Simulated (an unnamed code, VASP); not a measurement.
# Cross-check of Ta9Te7Se11 (TaSe1.2Te0.8, 1T polymorph) between VASP and the unnamed code, part 2 of 3

One calculation is typed for both programs; each brings its own data sets. How far apart do they land? The cell is invented: As first built, before any earlier steps moved the atoms or strained the cell (in the runner's words): 3x3x1 conventional cells of the TaSe2 type (27 atoms: 11 Se, 7 Te, 9 Ta); Se/Te share their sites, the best of 600 random draws by like-pair counts in two shells; start lattice of TaSe2; atoms moved at random by 0.02 A. It may not be a known or stable phase. Of the first pair: The structure shown is the start of the unnamed-code relaxation below; VASP solves that cell, so the two are compared at the walk's first step.

VASP 6.6.1 and the unnamed code.

So far: Starting point; the unnamed code: relaxation, PBEsol.

## Step 3: VASP: single point, PBEsol, start cell, pair 1

Level of this step: PBEsol; plane waves and PAW (Se, Te, Ta_pv); invented cell (VASP).

The same cell, functional, mesh and smearing now go to VASP, with its own data sets.

Lines of VASP's logs that name or quote its potential files are left out.

File INCAR:

```
SYSTEM = Ta9Te7Se11
PREC = Accurate
ENCUT = 400
EDIFF = 1E-06
NELM = 120
ISMEAR = 1
SIGMA = 0.15
LREAL = .FALSE.
ALGO = Normal
GGA = PS
NBANDS = 124
LASPH = .TRUE.
LORBIT = 11
LWAVE = .FALSE.
LCHARG = .FALSE.
ISIF = 2
GGA_COMPAT = .FALSE.
KPAR = 4
```

File POSCAR:

```
Ta9Te7Se11
1.0
   10.4452700000     -0.0139800000      0.0096400000
   -5.2347400000      9.2880200000      0.0138800000
    0.0060400000      0.0135300000      6.4172700000
Se Te Ta
11 7 9
Direct
    0.1101454576      0.5530154853      0.2306685464
    0.2269622863      0.7851446007      0.7194514609
    0.1175087145      0.8913613011      0.2705971731
    0.5525433393      0.1088503914      0.7183993565
    0.4430631761      0.2113941527      0.2779678462
    0.5622873640      0.4510287798      0.7905728246
    0.4458782845      0.8968979554      0.2828699415
    0.8831816597      0.1015514360      0.7490843606
    0.7682373194      0.2153218977      0.2827690785
    0.8859927111      0.4472289240      0.7771609256
    0.7849557693      0.9054158420      0.2552278234
    0.2251624726      0.1043105526      0.6880467244
    0.1067785012      0.2199023591      0.2982449563
    0.2248735809      0.4486282710      0.7594514892
    0.4411985652      0.5511163407      0.2504331828
    0.5568514334      0.7854587639      0.6968274336
    0.7764280461      0.5508530081      0.2602149191
    0.8963384789      0.7804897457      0.6893158772
    0.0180009069      0.9977628341      0.0007756450
    0.9661181122      0.2990373774      0.0030442825
    0.0252431294      0.6987346384      0.9971620673
    0.3379874488      0.9987834978      0.0002927547
    0.3238051801      0.2911799256      0.0030911806
    0.3439827935      0.7094921845      0.0023119262
    0.6487929945      0.0064634767      0.0027513136
    0.6458528824      0.2930654776      0.0022916644
    0.6928720386      0.7095388191      0.9959799595
```

File KPOINTS:

```
Automatic mesh
0
Gamma
3 3 4
0 0 0
```

Potentials, in the order of the species: Se, Te and Ta_pv (PBE family, release 64).

On the command line:

```sh
$ mpirun -np 4 vasp_std
```

Numbers of over 12 decimals in the logs are rounded to 6 here.

Log:

```text
[banner, memory and clock lines left out]
running    4 mpi-ranks, on    1 nodes
 distrk:  each k-point on    1 cores,    4 groups
 distr:  one band on    1 cores,    1 groups

 POSCAR found type information on POSCAR SeTeTa
 POSCAR found :  3 types and      27 ions
|                                                                             |
|               ----> ADVICE to this user running VASP <----                  |
|                                                                             |
|     You have a (more or less) 'large supercell' and for larger cells it     |
|     might be more efficient to use real-space projection operators.         |
|     Therefore, try LREAL= Auto in the INCAR file.                           |
|     Mind: For very accurate calculation, you might also keep the            |
|     reciprocal projection scheme (i.e. LREAL=.FALSE.).                      |
|                                                                             |

|                                                                             |
|               ----> ADVICE to this user running VASP <----                  |
|                                                                             |
|     You enforced a specific xc type in the INCAR file but a different       |
|     [... a line on the potential file left out ...]
|     I HOPE YOU KNOW WHAT YOU ARE DOING!                                     |
|                                                                             |

 LDA part: xc-table for (Slater+PW92), standard interpolation
 POSCAR, INCAR and KPOINTS ok, starting setup
 FFT: planning ... GRIDC
 FFT: planning ... GRID_SOFT
 FFT: planning ... GRID
 WAVECAR not read
 entering main loop
       N       E                     dE             d eps       ncg     rms          rms(c)
DAV:   1     0.149623085616E+04    0.14962E+04   -0.85522E+04  5336   0.124E+03
DAV:   2    -0.754506741664E+02   -0.15717E+04   -0.15267E+04  5596   0.317E+02
DAV:   3    -0.200356545542E+03   -0.12491E+03   -0.12109E+03  5728   0.797E+01
DAV:   4    -0.204975084207E+03   -0.46185E+01   -0.45595E+01  5600   0.150E+01
DAV:   5    -0.205146918775E+03   -0.17183E+00   -0.17149E+00  6648   0.269E+00    0.464E+01
DAV:   6    -0.198722769406E+03    0.64241E+01   -0.29861E+01  6016   0.145E+01    0.239E+01
DAV:   7    -0.197833122300E+03    0.88965E+00   -0.13934E+01  5648   0.862E+00    0.890E+00
DAV:   8    -0.197210913934E+03    0.62221E+00   -0.24666E+00  5832   0.489E+00    0.303E+00
DAV:   9    -0.197172023444E+03    0.38890E-01   -0.43396E-01  5944   0.189E+00    0.172E+00
DAV:  10    -0.197168789317E+03    0.32341E-02   -0.45864E-02  5520   0.741E-01    0.104E+00
DAV:  11    -0.197165538282E+03    0.32510E-02   -0.26924E-02  5440   0.560E-01    0.592E-01
DAV:  12    -0.197165066897E+03    0.47139E-03   -0.75385E-03  5840   0.347E-01    0.203E-01
DAV:  13    -0.197164877565E+03    0.18933E-03   -0.14159E-03  5528   0.128E-01    0.889E-02
DAV:  14    -0.197164893839E+03   -0.16275E-04   -0.27045E-04  6304   0.425E-02    0.498E-02
DAV:  15    -0.197164914674E+03   -0.20835E-04   -0.49053E-05  5808   0.272E-02    0.167E-02
DAV:  16    -0.197164916404E+03   -0.17294E-05   -0.14251E-05  5624   0.171E-02    0.950E-03
DAV:  17    -0.197164916925E+03   -0.52151E-06   -0.33152E-06  4232   0.668E-03
   1 F= -.19716492E+03 E0= -.19716875E+03  d E =0.114945E-01
```

From OUTCAR (step 3):

```text
ion  position               nearest neighbor table
   1  0.110  0.553  0.231-  21 2.61  24 2.62  20 2.78
   2  0.227  0.785  0.719-  24 2.53  21 2.56  22 2.69
   3  0.118  0.891  0.271-  21 2.51  19 2.55  22 2.65
   4  0.553  0.109  0.718-  26 2.50  25 2.57  22 2.66
   5  0.443  0.211  0.278-  23 2.54  26 2.56  22 2.66
   6  0.562  0.451  0.791-  23 2.60  26 2.62  27 2.74
   7  0.446  0.897  0.283-  24 2.51  25 2.57  22 2.63
   8  0.883  0.102  0.749-  20 2.46  25 2.68  19 2.71
   9  0.768  0.215  0.283-  20 2.54  26 2.57  25 2.65
  10  0.886  0.447  0.777-  20 2.57  26 2.65  21 2.74
  11  0.785  0.905  0.255-  27 2.47  19 2.68  25 2.70
  12  0.225  0.104  0.688-  23 2.67  19 2.75  22 2.82  13 3.29  18 3.47
  13  0.107  0.220  0.298-  23 2.75  20 2.77  19 2.83  12 3.29  15 3.55  14 3.65
  14  0.225  0.449  0.759-  20 2.83  23 2.83  24 2.89  16 3.58  13 3.65
  15  0.441  0.551  0.250-  27 2.83  24 2.85  23 2.90  17 3.50  13 3.55  16 3.60
  16  0.557  0.785  0.697-  27 2.74  24 2.77  25 2.85  18 3.57  14 3.58  15 3.60
  17  0.776  0.551  0.260-  27 2.82  21 2.83  26 2.91  18 3.49  15 3.50
  18  0.896  0.780  0.689-  27 2.71  21 2.76  19 2.85  12 3.47  17 3.49  16 3.57
  19  0.018  0.998  0.001-   3 2.55  11 2.68   8 2.71  12 2.75  13 2.83  18 2.85  23 3.19  21 3.23
                            27 3.27  22 3.34  20 3.51
  20  0.966  0.299  0.003-   8 2.46   9 2.54  10 2.57  13 2.77   1 2.78  14 2.83  25 3.25  26 3.31
                            19 3.51
  21  0.025  0.699  0.997-   3 2.51   2 2.56   1 2.61  10 2.74  18 2.76  17 2.83  19 3.23  22 3.26
                            24 3.27  27 3.53
  22  0.338  0.999  0.000-   7 2.63   3 2.65   4 2.66   5 2.66   2 2.69  12 2.82  24 3.12  23 3.19
                            26 3.20  25 3.21  21 3.26  19 3.34
  23  0.324  0.291  0.003-   5 2.54   6 2.60  12 2.67  13 2.75  14 2.83  15 2.90  19 3.19  22 3.19
                            26 3.35
  24  0.344  0.709  0.002-   7 2.51   2 2.53   1 2.62  16 2.77  15 2.85  14 2.89  22 3.12  25 3.20
                            21 3.27
  25  0.649  0.006  0.003-   4 2.57   7 2.57   9 2.65   8 2.68  11 2.70  16 2.85  26 3.07  24 3.20
                            22 3.21  20 3.25  27 3.42
  26  0.646  0.293  0.002-   4 2.50   5 2.56   9 2.57   6 2.62  10 2.65  17 2.91  25 3.07  22 3.20
                            20 3.31  23 3.35
  27  0.693  0.710  0.996-  11 2.47  18 2.71  16 2.74   6 2.74  17 2.82  15 2.83  19 3.27  25 3.42
                            21 3.53

  LATTYP: Found a triclinic cell.
 ALAT       =    10.6375746293
 B/A-ratio  =     0.9819234335
 C/A-ratio  =     0.6032660009
 COS(alpha) =     0.0018612867
 COS(beta)  =     0.0045101647
 COS(gamma) =     0.4886576685

 Subroutine GETGRP returns: Found  1 space group operations
 (whereof  1 operations were pure point group operations)

The static configuration has the point symmetry C_1 .

 Found     19 irreducible k-points:

   k-points           NKPTS =     19   k-points in BZ     NKDIM =     19   number of bands    NBANDS=    124

   dimension x,y,z NGX =    70 NGY =   70 NGZ =   42
   dimension x,y,z NGXF=   140 NGYF=  140 NGZF=   84

   ENCUT  =  400.0 eV  29.40 Ry    5.42 a.u.  17.03 17.39 10.46*2*pi/ulx,y,z

   NELECT =     207.0000    total number of electrons

 k-points in reciprocal lattice and weights: Automatic mesh
   0.00000000  0.00000000  0.00000000       0.028
   0.33333333 -0.00000000  0.00000000       0.056
   0.00000000  0.33333333 -0.00000000       0.056
   0.33333333  0.33333333 -0.00000000       0.056
  -0.33333333  0.33333333  0.00000000       0.056
  -0.00000000  0.00000000  0.25000000       0.056
   0.33333333  0.00000000  0.25000000       0.056
  -0.33333333 -0.00000000  0.25000000       0.056
   0.00000000  0.33333333  0.25000000       0.056
[...]
0.33333333  0.33333333  0.50000000       0.056
  -0.33333333  0.33333333  0.50000000       0.056

 average (electrostatic) potential at core
       1 -52.5496       2 -52.8698       3 -52.8273       4 -52.7460       5 -52.7831
       6 -52.5019       7 -52.7638       8 -52.6695       9 -52.7488      10 -52.4891
      11 -52.6469      12 -88.6058      13 -88.5331      14 -88.2365      15 -88.4406
      16 -88.5799      17 -88.3121      18 -88.6080      19 -37.1912      20 -37.5453
      21 -37.3968      22 -37.1624      23 -37.1985      24 -37.2577      25 -37.1676
      26 -37.2918      27 -37.3747

 E-fermi :   5.6110

 k-point     1 :       0.0000    0.0000    0.0000
  band No.  band energies     occupation
    ...
    100       5.0268      2.00000
    101       5.0807      2.00001
    102       5.1333      2.00006
    103       5.2789      2.00754
    104       5.3289      2.02309
    105       5.9554     -0.00549
    106       6.1752     -0.00000
    107       6.2270     -0.00000
    108       6.3969     -0.00000
    109       6.6376     -0.00000
    ...

 k-point     2 :       0.3333   -0.0000    0.0000
  band No.  band energies     occupation
    ...
    100       5.1380      2.00008
    101       5.1873      2.00048
    102       5.2441      2.00294
    103       5.3465      2.03177
    104       5.5560      1.57612
    105       5.7217      0.05505
    106       5.9375     -0.00866
    107       6.0405     -0.00039
    108       6.4043     -0.00000
    109       6.5699     -0.00000
    ...

 k-point     3 :       0.0000    0.3333   -0.0000
  band No.  band energies     occupation
    ...
    100       5.0382      2.00000
    101       5.0881      2.00001
    102       5.1854      2.00045
    103       5.3696      2.04527
    104       5.4347      2.07009
    105       5.7127      0.09605
    106       5.7872     -0.07009
    107       6.3975     -0.00000
    108       6.4385     -0.00000
    109       6.7914     -0.00000
    ...

  Total       -2.7405420     -2.5254321     -1.9411309      0.0144473      0.0464060      0.0195091
  in kB       -7.0580361     -6.5040385     -4.9992198      0.0372078      0.1195148      0.0502441
  external PRESSURE =      -6.1870981 kB  Pullay stress =       0.0000000 kB

  energy-cutoff  :      400.00
  volume of cell :      622.10
      direct lattice vectors                 reciprocal lattice vectors
    10.445270000 -0.013980000  0.009640000     0.095809574  0.053998704 -0.000204026
    -5.234740000  9.288020000  0.013880000     0.000144419  0.107747308 -0.000227307
     0.006040000  0.013530000  6.417270000    -0.000144237 -0.000314165  0.155830302

 POSITION                                       TOTAL-FORCE (eV/Angst)
 -----------------------------------------------------------------------------------
     -1.74300      5.13800      1.48900         0.008017      0.025352     -0.221191
     -1.73500      7.29900      4.63000         0.007033      0.028649      0.221852
     -3.43700      8.28100      1.75000        -0.015156      0.001525     -0.180836
      5.20600      1.01300      4.61700         0.003188     -0.015496      0.209298
      3.52300      1.96100      1.79100        -0.000131     -0.030759     -0.199701
      3.51700      4.19200      5.08500        -0.001676     -0.009685      0.215644
     -0.03600      8.32800      1.83200         0.007231      0.004582     -0.200236
      8.69800      0.94100      4.81700        -0.000067      0.025611      0.195884
      6.89900      1.99300      1.82500        -0.028417     -0.018459     -0.227466
      6.91800      4.15200      5.00200        -0.003515     -0.024733      0.223379
      3.46100      8.40200      1.65800         0.002844     -0.019140     -0.175917
      1.81000      0.97500      4.41900        -0.004726     -0.002637      0.157263
     -0.03400      2.04500      1.91800         0.034640     -0.018126     -0.155714
      0.00500      4.17400      4.88200         0.010196     -0.007914      0.183489
      1.72500      5.11600      1.61900        -0.008555      0.018007     -0.192225
      1.70900      7.29700      4.48800        -0.018628      0.014278      0.169692
      5.22800      5.10900      1.68500         0.003507      0.031249     -0.188067
      5.28100      7.24600      4.44300         0.009779      0.004328      0.172262
     -5.03500      9.26700      0.01900         0.016903     -0.015449      0.010837
      8.52600      2.76400      0.03300        -0.035282     -0.046826     -0.015632
     -3.38800      6.50300      6.40900         0.032950      0.051751     -0.000509
     -1.69800      9.27200      0.01900         0.009083     -0.004565      0.005291
      1.85800      2.70000      0.02700         0.031804     -0.033351     -0.002066
     -0.12100      6.58500      0.02800        -0.046808      0.046840     -0.006532
      6.74300      0.05100      0.02400        -0.029038      0.021253      0.000046
      5.21200      2.71300      0.02500         0.002777     -0.059683      0.007429
      3.52900      6.59400      6.40800         0.012045      0.033398     -0.006274
 -----------------------------------------------------------------------------------
    total drift:                               -0.000286     -0.000714     -0.000931

  FREE ENERGIE OF THE ION-ELECTRON SYSTEM (eV)
  ---------------------------------------------------
  free  energy   TOTEN  =      -197.1649169254 eV

  energy  without entropy=     -197.1764114331  energy(sigma->0) =     -197.16874843

 total charge
# of ion       s       p       d       tot
------------------------------------------
    1        1.472   2.320   0.047   3.838
    2        1.480   2.320   0.065   3.865
    3        1.476   2.347   0.069   3.891
    4        1.478   2.334   0.066   3.878
    5        1.477   2.339   0.064   3.880
    6        1.467   2.332   0.048   3.847
    7        1.477   2.337   0.066   3.880
    8        1.474   2.349   0.058   3.881
    9        1.477   2.331   0.061   3.869
   10        1.469   2.343   0.046   3.858
   11        1.472   2.349   0.058   3.880
   12        1.392   1.988   0.072   3.452
   13        1.387   1.995   0.060   3.442
   14        1.380   1.994   0.045   3.419
   15        1.386   1.964   0.047   3.397
   16        1.392   1.975   0.061   3.428
   17        1.385   1.984   0.045   3.414
   18        1.393   1.972   0.065   3.431
   19        0.280   6.155   2.359   8.794
   20        0.309   6.173   2.300   8.782
   21        0.297   6.170   2.325   8.792
   22        0.274   6.161   2.377   8.812
   23        0.300   6.168   2.355   8.823
   24        0.299   6.171   2.353   8.823
   25        0.280   6.163   2.366   8.809
   26        0.299   6.180   2.341   8.820
   27        0.303   6.161   2.329   8.794
--------------------------------------------------
tot         28.574  95.075  22.149 145.798

[... 3 further parts left out ...]
```

This run has no spin polarisation. Its electron count is odd, so without a moment it is a metal by construction. The k-mesh is coarse for a metal.

## Step 4: Side by side

Known differences besides the potentials themselves: the data sets hold 405 valence electrons in the unnamed code (on its default PAW (the set named soft_2) files) and 207 in VASP; the cutoff is 420 eV in the unnamed code and 400 eV in VASP; the unnamed code makes its cores anew for this functional, VASP keeps those of its PBE data sets. Total energies have different zeros and are not compared.

Forces on 7 of the 27 atoms, those with the largest forces and the largest differences (eV/Å; atoms numbered as in POSCAR):

| atom | unnamed code x, y, z | VASP x, y, z |
| --- | --- | --- |
| Se1 | 0.006, 0.039, -0.246 | 0.008, 0.025, -0.221 |
| Se2 | 0.007, 0.025, 0.267 | 0.007, 0.029, 0.222 |
| Se4 | 0.001, -0.008, 0.259 | 0.003, -0.015, 0.209 |
| Se5 | -0.004, -0.028, -0.252 | 0.000, -0.031, -0.200 |
| Se7 | 0.007, 0.004, -0.245 | 0.007, 0.005, -0.200 |
| Se9 | -0.026, -0.021, -0.280 | -0.028, -0.018, -0.227 |
| Se10 | -0.001, -0.034, 0.247 | -0.004, -0.025, 0.223 |

The forces differ by 18 meV/Å r.m.s., which is 19.4 % of the r.m.s. force of 0.094 eV/Å (both taken over all components).

## Step 5: unnamed code: relaxation, PBEsol

This run makes the geometry at which the two programs are then compared. The cell compared in this pair holds 633.83 Å³, against 622.10 Å³ for the pair before.

The structure compared here is the end of the unnamed-code relaxation.

This is the run of step 2 again, met here at its other cell.

(Continued in part 3 of 3.)

[Lines on the potential files, build, host, timing and source positions are cut from VASP's logs without a mark.]

[Logs are printed without paths, hosts, clocks, repeated set-up lines and the standing remarks that a program may print on its own settings, such as how far it seeks lower states.]

[Hosts, paths, dates, database ids (printed as entryN), source tags and the programs' standing remarks are cut or masked in the printed files.]

[VASP runs that did not converge can be left out without a line of their own.]
